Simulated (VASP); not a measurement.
Input of a VASP 6.6.1 run:

The input INCAR:

```
SYSTEM = HF
ALGO = Normal
EDIFF = 1E-5
ENCUT = 520
GGA = PE
IBRION = 0
ISIF = 2
ISMEAR = -1
ISYM = 0
IVDW = 12
LANGEVIN_GAMMA = 20 20
LASPH = .TRUE.
LCHARG = .FALSE.
LREAL = Auto
LWAVE = .FALSE.
MDALGO = 3
NELM = 100
NELMIN = 4
NSW = 40
POTIM = 0.75
PREC = Accurate
RANDOM_SEED = 826358 0 0
SIGMA = 0.02
TEBEG = 300.0
TEEND = 300.0
```

KPOINTS

```
k-points
0
G
  1 1 1
  0 0 0
```

File POSCAR:

```
HF
1.0
    7.4168600000      0.0000000000      0.0000000000
    0.0000000000      7.4168600000      0.0000000000
    0.0000000000      0.0000000000      7.4168600000
F H
12 12
Direct
    0.2498971800     -0.0030041800      0.5757852100
    0.3723043400      0.4734079400      0.3809386900
    0.7743003400      0.3170028500      0.8989568700
    0.2001051900      0.8962690000      0.8941763400
    0.8053106100      0.6011023500      0.0672778700
    0.0762485200      0.6149658600      0.5655850900
    0.4056595600      0.6416814700      0.9973267300
    0.7187830300      0.0601678100      0.4381845100
    0.4559181900      0.2107110900      0.8984686900
    0.6156851400      0.6709550200      0.3176353100
    0.0266995800      0.9741754100      0.3292985600
    0.4561920300      0.1885993300      0.2463151800
    0.1576903700     -0.0207472500      0.4840094300
    0.4718175500      0.5635929300      0.3485694000
    0.6497652600      0.2759892600      0.8901370400
    0.2118611100      0.9286782300      0.7685094500
    0.7894222700      0.4916834300     -0.0057350400
    0.1741994300      0.5633327900      0.5040771200
    0.3250641800      0.7335270300      0.9553054400
    0.6216246200      0.0971797100      0.3626981100
    0.4309552400      0.1987164700      1.0235739100
    0.6821160400      0.6401479000      0.2064152200
   -0.0952472600      1.0026737700      0.3650827000
    0.4156984800      0.3025559000      0.3057294700
```

Potentials or basis: VASP PAW PBE potentials, release 64 (F, H).

Command:

```bash
$ cat potpaw_PBE.64/F/POTCAR potpaw_PBE.64/H/POTCAR > POTCAR
$ mpirun -np 1 vasp_gam > vasp.out
```

**Question.** Estimate the dispersion energy per atom.

**Answer.** -0.018 eV.

Step by step:
```csv
step,potential energy change (eV),largest force (eV/Å),pressure (GPa),volume (Å³),temperature (K)
1,0.0000,0.7222,0.05,408.00,284
2,0.0526,1.2186,0.24,408.00,253
3,0.1331,1.7537,0.23,408.00,229
4,0.1965,1.9742,-0.02,408.00,216
5,0.2122,1.7559,-0.43,408.00,221
6,0.2170,1.7036,-0.94,408.00,225
7,0.2355,1.3745,-1.30,408.00,223
8,0.2805,1.2285,-1.48,408.00,218
9,0.3591,1.3606,-1.43,408.00,187
10,0.4528,1.6028,-1.24,408.00,148
11,0.5263,1.8965,-1.05,408.00,129
12,0.5442,1.7778,-0.97,408.00,134
13,0.5165,1.6989,-0.89,408.00,151
14,0.4767,1.5469,-0.89,408.00,174
15,0.4523,1.5081,-0.96,408.00,187
16,0.4423,1.7505,-1.00,408.00,193
17,0.4281,1.9319,-1.05,408.00,213
18,0.4261,1.9006,-0.99,408.00,218
19,0.4334,1.7057,-0.87,408.00,214
20,0.4318,1.7056,-0.62,408.00,213
21,0.4197,2.0821,-0.20,408.00,214
22,0.4084,2.0053,0.17,408.00,223
23,0.4226,1.9673,0.42,408.00,206
24,0.4350,2.2639,0.51,408.00,191
25,0.4237,2.2368,0.35,408.00,205
26,0.3969,2.0336,-0.03,408.00,223
27,0.4089,1.5404,-0.52,408.00,228
28,0.4725,1.7185,-0.96,408.00,216
29,0.5682,1.9239,-1.34,408.00,188
30,0.6362,2.2960,-1.64,408.00,168
31,0.6301,2.3496,-1.77,408.00,172
32,0.5654,2.1424,-1.77,408.00,187
33,0.4835,1.7181,-1.58,408.00,203
34,0.4206,1.2123,-1.15,408.00,223
35,0.4485,1.3681,-0.50,408.00,228
36,0.5505,2.3131,0.23,408.00,208
37,0.6486,3.5923,0.75,408.00,182
38,0.6532,3.6030,0.92,408.00,180
39,0.5593,2.1678,0.68,408.00,200
40,0.4648,1.7781,0.20,408.00,217
```

Caveat: the k points lie up to 0.85 Å⁻¹ apart.

Run time: the PBE+D3(BJ) dynamics run behind this (24 atoms in its input) took 9.2 min of wall time on one MPI rank of Intel Xeon Platinum 8488C (Sapphire Rapids). The host was shared with other jobs.
